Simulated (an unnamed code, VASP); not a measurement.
# CdO: VASP beside the unnamed code, part 2 of 2

One calculation is typed for both programs; each brings its own data sets. How far apart do they land? The cell is taken from a series of runs on this material, whose earlier steps may have relaxed, scaled, displaced or heated it; both programs get it as it stands.

VASP 6.6.1 and the unnamed code.

So far. Step 2 (unnamed code: single point, HSE06): The run ends at a pressure of 0.11 GPa.

## Step 3: VASP: single point, HSE06

Level of this step: HSE06; plane waves and PAW (Cd, O) (VASP).

The same cell, functional, mesh and smearing now go to VASP, with its own data sets.

Lines of VASP's logs that name or quote its potential files are left out.

The run reads the wave functions of an earlier VASP run, which isn't shown here.

Contents of INCAR:

```
SYSTEM = CdO
PREC = Accurate
ENCUT = 520
EDIFF = 1E-06
NELM = 100
ISMEAR = -1
SIGMA = 0.02
LREAL = .FALSE.
ALGO = Normal
LHFCALC = .TRUE.
AEXX = 0.25
GGA = PE
HFSCREEN = 0.208
LASPH = .TRUE.
NBANDS = 24
PRECFOCK = Fast
LORBIT = 11
LWAVE = .FALSE.
LCHARG = .FALSE.
KPAR = 8
ISIF = 2
```

Contents of POSCAR:

```
CdO
1.0
    3.3498973000      0.0000000000      0.0000000000
    0.0000000000      3.3498973000      0.0000000000
    0.0000000000      0.0000000000      4.6425412197
Cd O
2 2
Direct
    0.0000000000      0.0000000000      0.0000000000
    0.5000000000      0.5000000000      0.5000000000
    0.0000000000      0.0000000000      0.5000000000
    0.5000000000      0.5000000000      0.0000000000
```

Contents of KPOINTS:

```
Automatic mesh
0
Gamma
6 6 4
0 0 0
```

Potentials, in the order of the species: Cd and O (PBE family, release 64).

Run with:

```console
$ mpirun -np 8 vasp_std
```

Numbers of over 12 decimals in the logs are rounded to 6 here.

Output:

```text
[banner, memory and clock lines left out]
running    8 mpi-ranks, on    1 nodes
 distrk:  each k-point on    1 cores,    8 groups
 distr:  one band on    1 cores,    1 groups

 POSCAR found type information on POSCAR CdO
 POSCAR found :  2 types and       4 ions
|                                                                             |
|           W    W    AA    RRRRR   N    N  II  N    N   GGGG   !!!           |
|           W    W   A  A   R    R  NN   N  II  NN   N  G    G  !!!           |
|           W    W  A    A  R    R  N N  N  II  N N  N  G       !!!           |
|           W WW W  AAAAAA  RRRRR   N  N N  II  N  N N  G  GGG   !            |
|           WW  WW  A    A  R   R   N   NN  II  N   NN  G    G                |
|           W    W  A    A  R    R  N    N  II  N    N   GGGG   !!!           |
|                                                                             |
|     For optimal performance we recommend to set                             |
|       NCORE = 2 up to number-of-cores-per-socket                            |
|     NCORE specifies how many cores store one orbital (NPAR=cpu/NCORE).      |
|     This setting can greatly improve the performance of VASP for DFT.       |
|     The default, NCORE=1 might be grossly inefficient on modern             |
|     multi-core architectures or massively parallel machines. Do your        |
|     Unfortunately you need to use the default for GW and RPA                |
|     calculations (for HF NCORE is supported but not extensively tested      |
|     yet).                                                                   |
|                                                                             |

 LDA part: xc-table for (Slater+PW92), standard interpolation
 found WAVECAR, reading the header
 POSCAR, INCAR and KPOINTS ok, starting setup
 FFT: planning ... GRIDC
 FFT: planning ... GRID_SOFT
 FFT: planning ... GRID
 reading WAVECAR
 the WAVECAR file was read successfully
 initial charge from wavefunction
 entering main loop
       N       E                     dE             d eps       ncg     rms          rms(c)
DAV:   1    -0.199871479884E+02   -0.19987E+02   -0.94350E-01  1472   0.829E+00    0.201E+00
DAV:   2    -0.199948404312E+02   -0.76924E-02   -0.75013E-02  1528   0.256E+00    0.118E+00
DAV:   3    -0.199906602953E+02    0.41801E-02   -0.96893E-03  1616   0.901E-01    0.739E-01
DAV:   4    -0.199899382368E+02    0.72206E-03   -0.10655E-03  1512   0.406E-01    0.442E-01
DAV:   5    -0.199896340502E+02    0.30419E-03   -0.31302E-04  1448   0.186E-01    0.262E-01
DAV:   6    -0.199895459871E+02    0.88063E-04   -0.51215E-05  1464   0.646E-02    0.156E-01
DAV:   7    -0.199895148035E+02    0.31184E-04   -0.11233E-05  1496   0.353E-02    0.934E-02
DAV:   8    -0.199895057466E+02    0.90569E-05   -0.53888E-06  1488   0.233E-02    0.565E-02
DAV:   9    -0.199895027700E+02    0.29766E-05   -0.14454E-06   760   0.125E-02    0.344E-02
DAV:  10    -0.199895016956E+02    0.10744E-05   -0.60345E-07   776   0.794E-03    0.205E-02
DAV:  11    -0.199895013884E+02    0.30729E-06   -0.16648E-07   760   0.427E-03
   1 F= -.19989501E+02 E0= -.19989501E+02  d E =-.483570E-10
```

From OUTCAR (step 3):

```text
ion  position               nearest neighbor table
   1  0.000  0.000  0.000-   3 2.32   3 2.32   4 2.37   4 2.37   4 2.37   4 2.37   2 3.32   2 3.32
                             2 3.32   2 3.32   2 3.32   2 3.32   2 3.32   2 3.32
   2  0.500  0.500  0.500-   4 2.32   4 2.32   3 2.37   3 2.37   3 2.37   3 2.37   1 3.32   1 3.32
                             1 3.32   1 3.32   1 3.32   1 3.32   1 3.32   1 3.32
   3  0.000  0.000  0.500-   1 2.32   1 2.32   2 2.37   2 2.37   2 2.37   2 2.37
   4  0.500  0.500  0.000-   2 2.32   2 2.32   1 2.37   1 2.37   1 2.37   1 2.37

  LATTYP: Found a simple tetragonal cell.
 ALAT       =     3.3498973000
 C/A-ratio  =     1.3858756863

 Subroutine GETGRP returns: Found 16 space group operations
 (whereof 16 operations were pure point group operations)

The static configuration has the point symmetry D_4h.

 Found     30 irreducible k-points:

   k-points           NKPTS =     30   k-points in BZ     NKDIM =    144   number of bands    NBANDS=     24

   dimension x,y,z NGX =    28 NGY =   28 NGZ =   36
   dimension x,y,z NGXF=    56 NGYF=   56 NGZF=   72

   ENCUT  =  520.0 eV  38.22 Ry    6.18 a.u.   6.23  6.23  8.63*2*pi/ulx,y,z

   NELECT =      36.0000    total number of electrons

 k-points in reciprocal lattice and weights: Automatic mesh
   0.00000000  0.00000000  0.00000000       0.007
   0.16666667  0.00000000  0.00000000       0.028
   0.33333333  0.00000000  0.00000000       0.028
   0.50000000  0.00000000  0.00000000       0.014
   0.16666667  0.16666667  0.00000000       0.028
   0.33333333  0.16666667  0.00000000       0.056
   0.50000000  0.16666667  0.00000000       0.028
   0.33333333  0.33333333  0.00000000       0.028
   0.50000000  0.33333333  0.00000000       0.028
[...]
0.50000000  0.33333333  0.50000000       0.028
   0.50000000  0.50000000  0.50000000       0.007

  exchange ACFDT corr.  =         0.00000000  see jH, gK, PRB 81, 115126

 average (electrostatic) potential at core
       1 -31.3043       2 -31.3043       3 -65.7373       4 -65.7373

 E-fermi :   1.4303

 k-point     1 :       0.0000    0.0000    0.0000
  band No.  band energies     occupation
    ...
     14      -1.4865      2.00000
     15      -1.4865      2.00000
     16      -0.4231      2.00000
     17      -0.3463      2.00000
     18      -0.3463      2.00000
     19       1.8388      0.00000
     20       6.5924      0.00000
     21      11.5482      0.00000
     22      13.4722      0.00000
     23      16.2895      0.00000
    ...

 k-point     2 :       0.1667    0.0000    0.0000
  band No.  band energies     occupation
    ...
     14      -1.7995      2.00000
     15      -1.3598      2.00000
     16      -0.9547      2.00000
     17      -0.4925      2.00000
     18       0.0023      2.00000
     19       3.2968      0.00000
     20       7.3688      0.00000
     21      11.5604      0.00000
     22      12.2459      0.00000
     23      15.8419      0.00000
    ...

 k-point     3 :       0.3333    0.0000    0.0000
  band No.  band energies     occupation
    ...
     14      -2.2614      2.00000
     15      -2.2141      2.00000
     16      -0.7634      2.00000
     17       0.0866      2.00000
     18       0.6287      2.00000
     19       5.5090      0.00000
     20       9.0427      0.00000
     21      10.0658      0.00000
     22      11.7155      0.00000
     23      13.6930      0.00000
    ...

  Total        0.3179511      0.3179511      1.0558683      0.0000000      0.0000000      0.0000000
  in kB        9.7780489      9.7780489     32.4714414      0.0000000      0.0000000      0.0000000
  external PRESSURE =      17.3425131 kB  Pullay stress =       0.0000000 kB

  energy-cutoff  :      520.00
  volume of cell :       52.10
      direct lattice vectors                 reciprocal lattice vectors
     3.349897300  0.000000000  0.000000000     0.298516614  0.000000000  0.000000000
     0.000000000  3.349897300  0.000000000     0.000000000  0.298516614  0.000000000
     0.000000000  0.000000000  4.642541220     0.000000000  0.000000000  0.215399272

 POSITION                                       TOTAL-FORCE (eV/Angst)
 -----------------------------------------------------------------------------------
      0.00000      0.00000      0.00000         0.000000     -0.000000      0.000000
      1.67495      1.67495      2.32127         0.000000     -0.000000      0.000000
      0.00000      0.00000      2.32127        -0.000000      0.000000      0.000000
      1.67495      1.67495      0.00000        -0.000000     -0.000000      0.000000
 -----------------------------------------------------------------------------------
    total drift:                               -0.000001     -0.000002     -0.000148

  FREE ENERGIE OF THE ION-ELECTRON SYSTEM (eV)
  ---------------------------------------------------
  free  energy   TOTEN  =       -19.9895013884 eV

  energy  without entropy=      -19.9895013883  energy(sigma->0) =      -19.98950139

 total charge
# of ion       s       p       d       tot
------------------------------------------
    1        0.300   0.248   9.691  10.239
    2        0.300   0.248   9.691  10.239
    3        1.570   3.403   0.000   4.972
    4        1.570   3.403   0.000   4.972
--------------------------------------------------
tot          3.739   7.302  19.381  30.423

[... 3 further parts left out ...]
```

The run ends at a pressure of 1.73 GPa.

## Step 4: Side by side

Known differences besides the potentials themselves: exact exchange at q = 0 is treated differently, which shows on coarse meshes; VASP keeps PBE cores, the unnamed code makes them for the functional; the data sets hold 52 valence electrons in the unnamed code (on its PAW soft_1 files) and 36 in VASP; the cutoff is 600 eV in the unnamed code and 520 eV in VASP; VASP takes a coarser grid for exact exchange (PRECFOCK = Fast). Total energies have different zeros and are not compared.

Both answers:

| quantity | unnamed code | VASP | difference |
| --- | --- | --- | --- |
| pressure (GPa) | 0.11 | 1.73 | -1.63 |
| gap on the k mesh (eV) | 0.838 | 0.813 | +0.025 |

A gap on the mesh is an upper bound, since the band edges may lie between its points.

## Step 5: Results

```json
{"difference in pressure (single point, HSE06)": "-1.6 GPa"}
```

In words: The difference in pressure is -1.6 GPa (single point, HSE06), beyond the 1 GPa picked in this series as the mark of a large difference. The data sets hold unlike numbers of valence electrons (52 in the unnamed code and 36 in VASP), so part of the differences may come from the potentials. What causes the difference of the single point, HSE06 pair stays open here. How closely two codes agree says nothing of how well the functional describes the real material.

[Lines on the potential files, build, host, timing and source positions are cut from VASP's logs without a mark.]

[Logs are printed without paths, hosts, clocks, repeated set-up lines and the standing remarks that a program may print on its own settings, such as how far it seeks lower states.]

[Hosts, paths, dates, database ids (printed as entryN), source tags and the programs' standing remarks are cut or masked in the printed files.]

[VASP runs that did not converge can be left out without a line of their own.]
